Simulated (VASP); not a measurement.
VASP runs on NiO (rock salt, AFM-II order) share one base input (PBE GGA, plane waves, VASP's PBE PAW potentials (set 64)) and change the settings named in each case.

### INCAR
```
! general
SYSTEM =NiO
PREC   =Accurate
ENCUT  =520
LREAL  =F
LASPH  =T

! electronic loop
EDIFF  =1E-6
NELM   =100
ALGO   =Normal
LMAXMIX=4

! smearing
ISMEAR =0
SIGMA  =0.05

! functional
GGA    =PE

! spin
ISPIN  =2
MAGMOM =2.0 -2.0 2*0.0

! ions
ISIF   =2

! output
LWAVE  =F
LCHARG =F
LORBIT =10
```

### KPOINTS
```
kpoints
0
Gamma
  8 8 8
```

POSCAR:
```
NiO
1
    4.1800000000     2.0900000000     2.0900000000
    2.0900000000     4.1800000000     2.0900000000
    2.0900000000     2.0900000000     4.1800000000
Ni O
2 2
Direct
  0.0000000000   0.0000000000   0.0000000000
  0.5000000000   0.5000000000   0.5000000000
  0.2500000000   0.2500000000   0.2500000000
  0.7500000000   0.7500000000   0.7500000000
```

POTCAR, in this order: Ni O (PBE.64 set). Program: vasp_std.

```json
[
 {"change": "base run", "pressure (GPa)": "1.61", "electronic steps": "16"},
 {"change": "EDIFF = 1E-2", "pressure (GPa)": "2.96", "electronic steps": "11"},
 {"change": "EDIFF = 1E-3", "pressure (GPa)": "1.34", "electronic steps": "12"},
 {"change": "EDIFF = 1E-4", "pressure (GPa)": "1.38", "electronic steps": "13"},
 {"change": "EDIFF = 1E-5", "pressure (GPa)": "1.28", "electronic steps": "14"},
 {"change": "EDIFF = 1E-8", "pressure (GPa)": "1.62", "electronic steps": "18"}
]
```

With EDIFF at 1E-5 or looser, the electronic loop stops before the pressure has settled. The differences between these rows are leftovers of the unfinished loop, not physics. The runs at 1E-6 and 1E-8 agree to 0.01 GPa.

Left out are runs that ran out of time, are held back, or changed the cell or the kind of run, fixed moments of cells without a moment, rows past the twelfth, gaps on odd meshes, pressures of charged cells and columns that move by less than the noise.

The compound is NiO in the rock salt, AFM-II order structure. The cell was not relaxed at this level. The spin order is the one that the start imposed; others were not tried in this run.
